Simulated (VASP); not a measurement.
These are PBE GGA, VASP's PBE PAW potentials (set 64) (plane waves; VASP) values and carry that method's errors.

VASP input:

INCAR:
```
NELM = 100   ! most electronic steps
ISIF = 2   ! forces and stress, cell fixed
ENCUT = 300
EDIFF = 1E-6   ! SCF stop (eV)
PREC = Accurate
LREAL = Auto
LWAVE = F
SIGMA = 0.01
ALGO = Normal
ISMEAR = 0   ! Gaussian
GGA = PE   ! PBE
LASPH = T   ! aspherical one-centre terms
LCHARG = F
LMAXMIX = 4
SYSTEM = Bi2S3
```

File POSCAR:
```
Bi2S3
1
   11.4985230000     0.0000000000     0.0000000000
    0.0000000000     3.9650080000     0.0000000000
    0.0000000000     0.0000000000    11.0691030000
Bi S
8 12
Direct
  0.0175500000   0.2500000000   0.3263400000
  0.9824500000   0.7500000000   0.6736600000
  0.4824500000   0.7500000000   0.8263400000
  0.5175500000   0.2500000000   0.1736600000
  0.1564700000   0.7500000000   0.0326400000
  0.8435300000   0.2500000000   0.9673600000
  0.3435300000   0.2500000000   0.5326400000
  0.6564700000   0.7500000000   0.4673600000
  0.4517900000   0.7500000000   0.3712500000
  0.5482100000   0.2500000000   0.6287500000
  0.0482100000   0.2500000000   0.8712500000
  0.9517900000   0.7500000000   0.1287500000
  0.1216000000   0.7500000000   0.4435500000
  0.8784000000   0.2500000000   0.5564500000
  0.3784000000   0.2500000000   0.9435500000
  0.6216000000   0.7500000000   0.0564500000
  0.7106400000   0.2500000000   0.3086600000
  0.2893600000   0.7500000000   0.6913400000
  0.7893600000   0.7500000000   0.8086600000
  0.2106400000   0.2500000000   0.1913400000
```

KPOINTS:
```
Automatic mesh
0
Gamma
2 5 2
0 0 0
```

POTCAR, in this order: Bi_d S (PBE.64 set). Program: vasp_std.

Output

OUTCAR:
```
 ion  position               nearest neighbor table
   1  0.018  0.250  0.326-  13 2.65  13 2.65  20 2.68  14 3.01  12 3.05  12 3.05
   2  0.982  0.750  0.674-  14 2.65  14 2.65  19 2.68  13 3.01  11 3.05  11 3.05
   3  0.482  0.750  0.826-  15 2.65  15 2.65  18 2.68  16 3.01  10 3.05  10 3.05
   4  0.518  0.250  0.174-  16 2.65  16 2.65  17 2.68  15 3.01   9 3.05   9 3.05
   5  0.156  0.750  0.033-  12 2.58  20 2.72  20 2.72  11 2.94  11 2.94
   6  0.844  0.250  0.967-  11 2.58  19 2.72  19 2.72  12 2.94  12 2.94
   7  0.344  0.250  0.533-  10 2.58  18 2.72  18 2.72   9 2.94   9 2.94
   8  0.656  0.750  0.467-   9 2.58  17 2.72  17 2.72  10 2.94  10 2.94
   9  0.452  0.750  0.371-   8 2.58   7 2.94   7 2.94   4 3.05   4 3.05
  10  0.548  0.250  0.629-   7 2.58   8 2.94   8 2.94   3 3.05   3 3.05
  11  0.048  0.250  0.871-   6 2.58   5 2.94   5 2.94   2 3.05   2 3.05
  12  0.952  0.750  0.129-   5 2.58   6 2.94   6 2.94   1 3.05   1 3.05
  13  0.122  0.750  0.444-   1 2.65   1 2.65   2 3.01
  14  0.878  0.250  0.556-   2 2.65   2 2.65   1 3.01
  15  0.378  0.250  0.944-   3 2.65   3 2.65   4 3.01
  16  0.622  0.750  0.056-   4 2.65   4 2.65   3 3.01
  17  0.711  0.250  0.309-   4 2.68   8 2.72   8 2.72
  18  0.289  0.750  0.691-   3 2.68   7 2.72   7 2.72
  19  0.789  0.750  0.809-   2 2.68   6 2.72   6 2.72
  20  0.211  0.250  0.191-   1 2.68   5 2.72   5 2.72
  LATTYP: Found a simple orthorhombic cell.
 ALAT       =     3.9650080000
 B/A-ratio  =     2.7916975199
 C/A-ratio  =     2.8999999496
 Subroutine PRICEL returns:
 Original cell was already a primitive cell.
 Subroutine GETGRP returns: Found  8 space group operations
The static configuration has the point symmetry S_2 .
 The point group associated with its full space group is D_2h.
The dynamic configuration has the point symmetry S_2 .
 Subroutine INISYM returns: Found  8 space group operations
 Subroutine IBZKPT returns following result:
 Found     12 irreducible k-points:

 Following reciprocal coordinates:
            Coordinates               Weight
  0.000000  0.000000  0.000000      1.000000
  0.500000  0.000000  0.000000      1.000000
  0.000000  0.200000  0.000000      2.000000
...
```

File OSZICAR:
```
       N       E                     dE             d eps       ncg     rms          rms(c)
DAV:   1     0.182796667550E+04    0.18280E+04   -0.67356E+04  2808   0.124E+03
DAV:   2     0.175883391695E+03   -0.16521E+04   -0.15968E+04  2992   0.385E+02
DAV:   3    -0.770697229512E+02   -0.25295E+03   -0.24413E+03  3356   0.174E+02
DAV:   4    -0.921678499901E+02   -0.15098E+02   -0.14871E+02  3160   0.429E+01
DAV:   5    -0.930908441323E+02   -0.92299E+00   -0.92022E+00  3968   0.942E+00    0.174E+01
DAV:   6    -0.872894006601E+02    0.58014E+01   -0.12664E+01  3624   0.109E+01    0.125E+01
DAV:   7    -0.873787034932E+02   -0.89303E-01   -0.31675E+00  3432   0.359E+00    0.659E+00
DAV:   8    -0.873889255146E+02   -0.10222E-01   -0.34532E-01  3608   0.250E+00    0.940E-01
DAV:   9    -0.873783610105E+02    0.10565E-01   -0.59117E-02  3544   0.934E-01    0.470E-01
DAV:  10    -0.873794242867E+02   -0.10633E-02   -0.10091E-02  3565   0.274E-01    0.219E-01
DAV:  11    -0.873801909382E+02   -0.76665E-03   -0.84725E-04  3168   0.106E-01    0.144E-01
DAV:  12    -0.873802599785E+02   -0.69040E-04   -0.30515E-04  3442   0.646E-02    0.310E-02
DAV:  13    -0.873803156065E+02   -0.55628E-04   -0.10078E-04  3080   0.309E-02    0.264E-02
DAV:  14    -0.873803247063E+02   -0.90998E-05   -0.12471E-05  2864   0.951E-03    0.132E-02
DAV:  15    -0.873803294041E+02   -0.46978E-05   -0.80022E-06  2544   0.908E-03    0.652E-03
DAV:  16    -0.873803295855E+02   -0.18133E-06   -0.96589E-07  1981   0.387E-03
   1 F= -.87380330E+02 E0= -.87380330E+02  d E =-.364319E-27
```

**OUTCAR**
```
------------------------ aborting loop because EDIFF is reached ----------------------------------------
  FORCE on cell =-STRESS in cart. coord.  units (eV):
  Direction    XX          YY          ZZ          XY          YZ          ZX
  --------------------------------------------------------------------------------------
  Total        8.1341268      8.7771754      8.0065626      0.0000000     -0.0000000      0.0000000
  in kB       25.8239674     27.8654977     25.4189807      0.0000000     -0.0000000      0.0000000
  external PRESSURE =      26.3694819 kB  Pullay stress =       0.0000000 kB
  volume of cell :      504.66
      direct lattice vectors                 reciprocal lattice vectors
    11.498523000  0.000000000  0.000000000     0.086967691  0.000000000  0.000000000
     0.000000000  3.965008000  0.000000000     0.000000000  0.252206301  0.000000000
     0.000000000  0.000000000 11.069103000     0.000000000  0.000000000  0.090341557
 POSITION                                       TOTAL-FORCE (eV/Angst)
 -----------------------------------------------------------------------------------
      0.20180      0.99125      3.61229        -0.317230     -0.000000     -0.087505
     11.29672      2.97376      7.45681         0.317230      0.000000      0.087505
      5.54746      2.97376      9.14684         0.317230     -0.000000     -0.087505
      5.95106      0.99125      1.92226        -0.317230      0.000000      0.087505
      1.79917      2.97376      0.36130         0.251071      0.000000     -0.244754
      9.69935      0.99125     10.70781        -0.251071     -0.000000      0.244754
      3.95009      0.99125      5.89585        -0.251071     -0.000000     -0.244754
      7.54844      2.97376      5.17326         0.251071     -0.000000      0.244754
      5.19492      2.97376      4.10940        -0.227253      0.000000     -0.156891
      6.30361      0.99125      6.95970         0.227253     -0.000000      0.156891
      0.55434      0.99125      9.64396         0.227253     -0.000000     -0.156891
     10.94418      2.97376      1.42515        -0.227253      0.000000      0.156891
      1.39822      2.97376      4.90970         0.251074      0.000000      0.159488
     10.10030      0.99125      6.15940        -0.251074     -0.000000     -0.159488
      4.35104      0.99125     10.44425        -0.251074      0.000000      0.159488
      7.14748      2.97376      0.62485         0.251074     -0.000000     -0.159488
      8.17131      0.99125      3.41659         0.301158      0.000000     -0.130187
      3.32721      2.97376      7.65251        -0.301158     -0.000000      0.130187
      9.07647      2.97376      8.95114        -0.301158     -0.000000     -0.130187
      2.42205      0.99125      2.11796         0.301158     -0.000000      0.130187
 -----------------------------------------------------------------------------------
    total drift:                               -0.000000     -0.000000      0.000000
  FREE ENERGIE OF THE ION-ELECTRON SYSTEM (eV)
  ---------------------------------------------------
  free  energy   TOTEN  =       -87.3803295855 eV

  energy  without entropy=      -87.3803295855  energy(sigma->0) =      -87.38032959
```
(Selected blocks of OUTCAR.)

### OUTCAR
```
 val. band max:        5.1669213270   @ k =   0.5000   0.0000   0.0000

 cond. band min:       6.7099116521   @ k =   0.0000   0.0000   0.0000


 Fermi energy:         5.2415533599

 k-point     1 :       0.0000    0.0000    0.0000
  band No.  band energies     occupation
      1     -17.3175      2.00000
      2     -17.3175      2.00000
      3     -17.3119      2.00000
      4     -17.3119      2.00000
      5     -17.3056      2.00000
      6     -17.3047      2.00000
      7     -17.3018      2.00000
      8     -17.3010      2.00000
      9     -17.2910      2.00000
     10     -17.2899      2.00000
     11     -17.2893      2.00000
     12     -17.2889      2.00000
     13     -17.2861      2.00000
     14     -17.2858      2.00000
     15     -17.2852      2.00000
     16     -17.2851      2.00000
     17     -17.2791      2.00000
     18     -17.2787      2.00000
     19     -17.2780      2.00000
     20     -17.2778      2.00000
     21     -17.2755      2.00000
     22     -17.2726      2.00000
     23     -17.2708      2.00000
     24     -17.2680      2.00000
     25     -17.2621      2.00000
     26     -17.2613      2.00000
     27     -17.2574      2.00000
     28     -17.2570      2.00000
     29     -17.2549      2.00000
     30     -17.2545      2.00000
     31     -17.2538      2.00000
     32     -17.2536      2.00000
     33     -17.2520      2.00000
     34     -17.2512      2.00000
     35     -17.2461      2.00000
     36     -17.2435      2.00000
     37     -17.2425      2.00000
     38     -17.2424      2.00000
     39     -17.2402      2.00000
     40     -17.2394      2.00000
     41      -8.9272      2.00000
     42      -8.5990      2.00000
     43      -8.0805      2.00000
     44      -7.9885      2.00000
     45      -7.9780      2.00000
     46      -7.6358      2.00000
     47      -7.0604      2.00000
     48      -6.6814      2.00000
     49      -6.5603      2.00000
     50      -6.4177      2.00000
     51      -6.2720      2.00000
...
```

At this cut-off the stress carries a Pulay error, which pulls relaxed volumes low. Unless said otherwise, spin-orbit coupling is left out, though it shifts the bands of the heavy elements here.

The structure comes from a computed database's Bi2S3 entry (space group Pnma). The cell was rescaled from that entry and not relaxed at this level, so the pressure and forces above are not those of an equilibrium structure.
